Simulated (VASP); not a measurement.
All values below come from r2SCAN meta-GGA, VASP's PBE PAW potentials (set 64) (plane waves; VASP).

Input for VASP

**INCAR**
```
ALGO=Normal
EDIFF=1E-7
ENCUT=600
ISIF=2
ISMEAR=0
LASPH=.True.
LCHARG=.False.
LMIXTAU=.True.
LREAL=.False.
LWAVE=.False.
METAGGA=R2SCAN
NELM=100
PREC=Accurate
SIGMA=0.05
SYSTEM=BN
```

File KPOINTS:
```
Automatic mesh
0
Gamma
10 10 4
0 0 0
```

**POSCAR**
```
BN
1
    1.2510513020    -2.1668848061     0.0000000000
    1.2510513020     2.1668848061     0.0000000000
    0.0000000000     0.0000000000     6.7168032252
B N
2 2
Direct
  0.3333330000   0.6666670000   0.2500000000
  0.6666670000   0.3333330000   0.7276679478
  0.6666670000   0.3333330000   0.2500000000
  0.3333330000   0.6666670000   0.7500000000
```

POTCAR, in this order: B N (PBE.64 set). Program: vasp_std.

The run wrote:

**OSZICAR**
```
       N       E                     dE             d eps       ncg     rms          rms(c)
DAV:   1     0.702299276164E+02    0.70230E+02   -0.93366E+03  1200   0.142E+03
DAV:   2    -0.414688667814E+02   -0.11170E+03   -0.10184E+03  1752   0.303E+02
DAV:   3    -0.464770915687E+02   -0.50082E+01   -0.49766E+01  1528   0.676E+01
DAV:   4    -0.465281078975E+02   -0.51016E-01   -0.50971E-01  1480   0.735E+00
DAV:   5    -0.465288567744E+02   -0.74888E-03   -0.74870E-03  1520   0.873E-01    0.109E+01
DAV:   6    -0.402879786700E+02    0.62409E+01   -0.63886E+00  1416   0.217E+01    0.569E+00
DAV:   7    -0.379554617433E+02    0.23325E+01   -0.63600E-01  1548   0.895E+00    0.292E+00
DAV:   8    -0.401567451997E+02   -0.22013E+01   -0.17043E+00  1304   0.121E+01    0.190E+00
DAV:   9    -0.386592239660E+02    0.14975E+01   -0.52910E-01  1208   0.891E+00    0.274E-01
DAV:  10    -0.384306777665E+02    0.22855E+00   -0.87382E-02  1248   0.337E+00    0.179E-01
DAV:  11    -0.384005966673E+02    0.30081E-01   -0.10368E-02  1296   0.129E+00    0.174E-01
DAV:  12    -0.383280154060E+02    0.72581E-01   -0.21755E-02  1204   0.173E+00    0.121E-01
DAV:  13    -0.384282258986E+02   -0.10021E+00   -0.29340E-02  1200   0.187E+00    0.611E-02
DAV:  14    -0.384362719164E+02   -0.80460E-02   -0.26378E-03  1264   0.664E-01    0.814E-03
DAV:  15    -0.384363286512E+02   -0.56735E-04   -0.63231E-05  1576   0.104E-01    0.701E-03
DAV:  16    -0.384364043166E+02   -0.75665E-04   -0.11961E-05  1332   0.496E-02    0.530E-03
DAV:  17    -0.384363821396E+02    0.22177E-04   -0.28494E-06  1528   0.232E-02    0.289E-03
DAV:  18    -0.384364163208E+02   -0.34181E-04   -0.38698E-06  1304   0.282E-02    0.725E-04
DAV:  19    -0.384364138940E+02    0.24268E-05   -0.52764E-07  1384   0.998E-03    0.450E-04
DAV:  20    -0.384364150412E+02   -0.11473E-05   -0.87637E-08  1024   0.402E-03    0.159E-04
DAV:  21    -0.384364137874E+02    0.12539E-05   -0.19098E-08   984   0.167E-03    0.878E-05
DAV:  22    -0.384364147121E+02   -0.92471E-06   -0.42110E-09   732   0.981E-04    0.684E-05
DAV:  23    -0.384364146696E+02    0.42533E-07   -0.93655E-10   692   0.403E-04
   1 F= -.38436415E+02 E0= -.38436415E+02  d E =-.152988E-19
```

### OUTCAR
```
------------------------ aborting loop because EDIFF is reached ----------------------------------------
  FORCE on cell =-STRESS in cart. coord.  units (eV):
  Direction    XX          YY          ZZ          XY          YZ          ZX
  --------------------------------------------------------------------------------------
  Total       -0.0145663     -0.0145664     -0.2501738      0.0000000     -0.0000000     -0.0000000
  in kB       -0.6408520     -0.6408522    -11.0064898      0.0000000     -0.0000000     -0.0000000
  external PRESSURE =      -4.0960646 kB  Pullay stress =       0.0000000 kB
  volume of cell :       36.42
      direct lattice vectors                 reciprocal lattice vectors
     1.251051302 -2.166884806  0.000000000     0.399663866 -0.230745999  0.000000000
     1.251051302  2.166884806  0.000000000     0.399663866  0.230745999  0.000000000
     0.000000000  0.000000000  6.716803225     0.000000000  0.000000000  0.148880348
 POSITION                                       TOTAL-FORCE (eV/Angst)
 -----------------------------------------------------------------------------------
      1.25105      0.72230      1.67920        -0.000000     -0.000000     -0.161252
      1.25105     -0.72230      4.88760        -0.000000      0.000000      2.163804
      1.25105     -0.72230      1.67920        -0.000000     -0.000000      0.127694
      1.25105      0.72230      5.03760         0.000000     -0.000000     -2.130246
 -----------------------------------------------------------------------------------
    total drift:                                0.000000      0.000003      0.000244
  FREE ENERGIE OF THE ION-ELECTRON SYSTEM (eV)
  ---------------------------------------------------
  free  energy   TOTEN  =       -38.4364146696 eV

  energy  without entropy=      -38.4364146696  energy(sigma->0) =      -38.43641467
```
(Selected blocks of OUTCAR.)

The compound is BN in the hex structure. This cell was strained or had an atom moved on purpose.
